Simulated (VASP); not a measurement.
VASP runs on HfScGe₄ (space group Amm2) share one base input (PBEsol GGA, plane waves, VASP's PBE PAW potentials (set 64)) and change the settings named in each case.

**INCAR**
```
! general
SYSTEM  = HfScGe4
PREC    = Accurate
ENCUT   = 300
LREAL   = .FALSE.
LASPH   = .TRUE.

! electronic loop
EDIFF   = 1E-6
NELM    = 100
ALGO    = Normal
LMAXMIX = 6

! smearing
ISMEAR  = -1
SIGMA   = 0.136

! functional
GGA     = PS

! ions
ISIF    = 2

! output
LWAVE   = .FALSE.
LCHARG  = .FALSE.
```

**POSCAR**
```
HfScGe4
1
    3.7508000000     0.0000000000     0.0000000000
    0.0000000000     1.9057200000     7.5674500000
    0.0000000000    -1.9057200000     7.5674500000
Hf Sc Ge
1 1 4
Direct
  0.0000000000   0.8943100000   0.8943100000
  0.5000000000   0.1054400000   0.1054400000
  0.0000000000   0.5557400000   0.5557400000
  0.5000000000   0.4423000000   0.4423000000
  0.0000000000   0.2520500000   0.2520500000
  0.5000000000   0.7501600000   0.7501600000
```

**KPOINTS**
```
Automatic mesh
0
Gamma
4 4 4
0 0 0
```

POTCAR, in this order: Hf_pv Sc_sv Ge_d (PBE.64 set). Program: vasp_std.

| change | E(σ→0) (eV/atom) | pressure (GPa) | largest force (eV/Å) | −TS (eV) |
|---|---|---|---|---|
| base run | -6.7498 | -3.36 | 0.233 | -0.1175 |
| GGA removed, POTCAR Hf_pv Sc_sv Ge_d (LDA.64 set) | -6.9862 | -6.20 | 0.159 | -0.1190 |
| GGA_COMPAT = .FALSE., LNONCOLLINEAR = .TRUE., LSORBIT = .TRUE., MAGMOM = 0.0 0.0 0.0 0.0 0.0 0.0 0.0 0.0 0.0 0.0 0.0 0.0 0.0 0.0 0.0 0.0 0.0 0.0, program vasp_ncl | -6.8703 | -3.20 | 0.232 | -0.1162 |
| KPOINTS 1×1×1 Γ-centred mesh | -5.2204 | 8.87 | 3.974 | -0.1887 |
 Energies of different potentials or functionals have different zeros.  Unless said otherwise, spin-orbit coupling is left out, though it shifts the bands of the heavy elements here. At 300 eV the pressure can carry a Pulay error.

Left out are runs that ran out of time, are held back, or changed the cell or the kind of run, fixed moments of cells without a moment, rows past the twelfth, gaps on odd meshes, pressures of charged cells and columns that move by less than the noise.

The structure comes from a computed database's HfScGe4 entry (Amm2); how it stands against other phases isn't given here. The cell was not relaxed at this level, forces remain on its atoms.
